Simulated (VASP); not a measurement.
# From VASP inputs to the unnamed code: InBi2B (ordered alloy on zincblende lattice)

INCAR

```
ISMEAR = -1
ISIF = 2
LASPH = .TRUE.
NELM = 120
LREAL = .FALSE.
SIGMA = 0.02
LWAVE = .FALSE.
LELF = .TRUE.
GGA = PS
LCHARG = .TRUE.
ENCUT = 520
IBRION = -1
NBANDS = 31
EDIFF = 1E-7
NSW = 0
PREC = Accurate
```

KPOINTS

```
KPOINTS created by Atomic Simulation Environment
0
Gamma
8 8 8
0 0 0
```

KPOINTS_OPT

```
special points
10
Reciprocal
0.0000000000 0.0000000000 0.0000000000 1
0.5000000000 0.0000000000 0.0000000000 1
0.5000000000 0.1850711946 -0.1850711946 1
0.8149288054 0.5000000000 0.1850711946 1
0.5000000000 0.5000000000 0.5000000000 1
0.3425355973 0.0000000000 -0.3425355973 1
0.6574644027 0.3425355973 0.0000000000 1
0.5000000000 0.5000000000 0.0000000000 1
0.6574644027 0.6574644027 0.1850711946 1
0.1250000000 0.1250000000 0.1250000000 1
```

POSCAR

```
B  In Bi
 1.0000000000000000
     2.1345902647341721    1.2324062639696880    7.4173013935202059
    -2.1345902647341721    1.2324062639696880    7.4173013935202059
     0.0000000000000000   -2.4648125278917994    7.4173013935281098
 B   In  Bi
   1   1   2
Cartesian
  2.1345902647341721  1.2324062639696367  7.3932564558728178
 -0.0000000000000000  0.0000000000235570 11.0177083782959393
  0.0000000000000001  0.0000000000173079  8.0949775321294428
 -0.0000000000000001  0.0000000000424458 19.8521913454421188
```

VASP ran with the recommended PBE PAW datasets (46 valence electrons in the cell).

Task: Write an unnamed-code input for this cell and level of theory.

Result: 

```yaml
crystal:
  lattice:
    - [2.1345902647, 1.232406264, 7.4173013935]
    - [-2.1345902647, 1.232406264, 7.4173013935]
    - [0.0, -2.4648125279, 7.4173013935]
  atoms:
    - { symbol: B, position: [0.9989194211, -0.0010805789, -0.0010805789] }
    - { symbol: In, position: [0.4951355304, 0.4951355304, 0.4951355304] }
    - { symbol: Bi, position: [0.3637880815, 0.3637880815, 0.3637880815] }
    - { symbol: Bi, position: [0.8921569671, 0.8921569671, 0.8921569671] }
kpoints:
  mp_grid: { grid: [8, 8, 8] }
  band_path:
    path:
      - [0.0, 0.0, 0.0]
      - [0.5, 0.0, 0.0]
      - [0.5, 0.1850711946, -0.1850711946]
      - [0.8149288054, 0.5, 0.1850711946]
      - [0.5, 0.5, 0.5]
      - [0.3425355973, 0.0, -0.3425355973]
      - [0.6574644027, 0.3425355973, 0.0]
      - [0.5, 0.5, 0.0]
      - [0.6574644027, 0.6574644027, 0.1850711946]
      - [0.125, 0.125, 0.125]
    npoints: 1
hamiltonian:
  xc: pbesol
scf:
  occupations: { method: fermi_dirac, width: 0.02 }
  n_extra_bands: 5
output:
  forces: true
  stress: true
  eigenvalues: true
```

Other inputs would serve too.

```
                                                        VASP                            unnamed
gap between bands v and c  -1.23 eV (bands overlap: a metal)  -1.23 eV (bands overlap: a metal)
         least direct gap                            0.00 eV                            0.00 eV
                 pressure                           -1.1 GPa                           -1.1 GPa
            largest force                          0.18 eV/Å                          0.18 eV/Å
```

The two codes use different PAW datasets and cutoffs. VASP's cell holds 46 valence electrons and the unnamed code's 46. The unnamed code's stress includes a Pulay correction; VASP's doesn't.

The PBEsol single point behind this (4 atoms in its input) took 10 min of wall time on one MPI rank of Intel Xeon Platinum 8488C. The command was `mpirun -np 1 vasp_std`. The host was shared with other jobs, which can slow a run.
